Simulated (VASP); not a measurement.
Calculation: PBE GGA, VASP's PBE PAW potentials (set 64) (plane waves; VASP).

VASP ran on this input.

**KPOINTS**
```
Automatic mesh
0
Gamma
5 5 5
0 0 0
```

INCAR:
```
EDIFF  =  1E-6   # SCF stop (eV)
SYSTEM  =  CsHgF3
GGA  =  PE   # PBE
PREC  =  Accurate
ISYM  =  0
ISIF  =  2   # forces and stress, cell fixed
ISMEAR  =  0
LCHARG  =  .False.
ENCUT  =  520
LREAL  =  .False.   # projection in real space or not
ALGO  =  Normal
NELM  =  100
LASPH  =  .True.
SIGMA  =  0.05   # width (eV)
LMAXMIX  =  6   # l cut-off of mixed one-centre charges
LWAVE  =  .False.
```

### POSCAR
```
CsHgF3
1.0
  4.5954500000   0.0000000000   0.0000000000
  0.0000000000   4.5954500000   0.0000000000
  0.0000000000   0.0000000000   4.5954500000
Cs Hg F
1 1 3
Cartesian
  0.0000000000   0.0000000000   0.0000000000
  2.2977250000   2.2977250000   2.2977250000
  0.0000000000   2.2977250000   2.2977250000
  2.2977250000   0.0000000000   2.2977250000
  2.2977250000   2.2977250000   0.0000000000
```

POTCAR, in this order: Cs_sv Hg F (PBE.64 set). Program: vasp_std.

Q: Predict the energy per atom (σ→0), pressure.

A: 
```json
{
  "energy per atom (σ→0)": "-3.267 eV/atom",
  "pressure": "28.0 kbar"
}
```

File OSZICAR:
```
...
DAV:   8    -0.163583363030E+02    0.31833E-01   -0.44504E-01  3586   0.553E+00    0.131E+00
DAV:   9    -0.163318878843E+02    0.26448E-01   -0.14020E-01  3392   0.337E+00    0.162E-01
DAV:  10    -0.163331507810E+02   -0.12629E-02   -0.10162E-02  3613   0.965E-01    0.169E-01
DAV:  11    -0.163332017273E+02   -0.50946E-04   -0.21374E-04  4008   0.156E-01    0.827E-02
DAV:  12    -0.163333797283E+02   -0.17800E-03   -0.21395E-04  3205   0.129E-01    0.907E-03
DAV:  13    -0.163333841693E+02   -0.44410E-05   -0.26522E-05  3992   0.509E-02    0.150E-02
DAV:  14    -0.163333834918E+02    0.67751E-06   -0.22447E-06  2436   0.172E-02
   1 F= -.16333383E+02 E0= -.16333383E+02  d E =-.541432E-13
```

The structure comes from a computed database's CsHgF3 entry (Pm-3m); how it stands against other phases isn't given here. The cell was not relaxed at this level. The run is one of a series of settings (ISYM = 0 against the base run), some of them coarse on purpose.
